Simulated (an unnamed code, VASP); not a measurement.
## Si in VASP and in the unnamed code

```
Si
1.0
     3.55230    0.00000    0.00000
    -1.77615    3.07638    0.00000
     0.00000    0.00000    3.00051
Si
2
Cartesian
  0.0000 2.0509 2.2504
  1.7761 1.0255 0.7501
```

Alike in both runs: functional PBE; k mesh 18 × 18 × 18; occupations gaussian, width 0.1 eV; no spin polarisation.

The unnamed code relaxed the structure, and its values are those at the end. VASP's run is a single point on that final structure, the one shown.

|  | VASP | unnamed code |
| --- | --- | --- |
| version | VASP 6.6.1 | unnamed code |
| potentials or method | VASP PAW PBE potentials, release 64 (Si), cutoff 500 eV | scalar-relativistic, plane waves, PAW |
| valence electrons in the cell | 8 | 8 |

VASP gave:

| Quantity | Value |
| --- | --- |
| gap on the k mesh at the Fermi level (eV) | none |
| pressure (GPa) | -0.1 |

What did the unnamed code give for the same quantities?

gap on the k mesh at the Fermi level (eV): none; pressure (GPa): 0.0.

A gap of «none» marks a metal or a gap that the smearing closes. With one functional, cell and mesh, what is left measures potentials, basis and numerics. The unnamed code's warnings: structure snapped to symmetry.

How long it took:

|  | VASP | unnamed code |
| --- | --- | --- |
| wall time | not given | 15 s |
| run on | 1 core | 1 thread |
| processor | Intel Xeon 6975P-C (Granite Rapids) | Arm Neoverse V2 |
| launch command | `mpirun -np 1 vasp_std > vasp.out` | `dft run input.yaml --threads 1 --pin off --max-ram 2560MiB --backend cpu --events-out ev --progress --plain --runs-dir out` |

Each run was timed once on a host shared with other jobs, which can slow it. The unnamed code's time covers its whole relaxation, of 2 steps. The unnamed code was a development build.
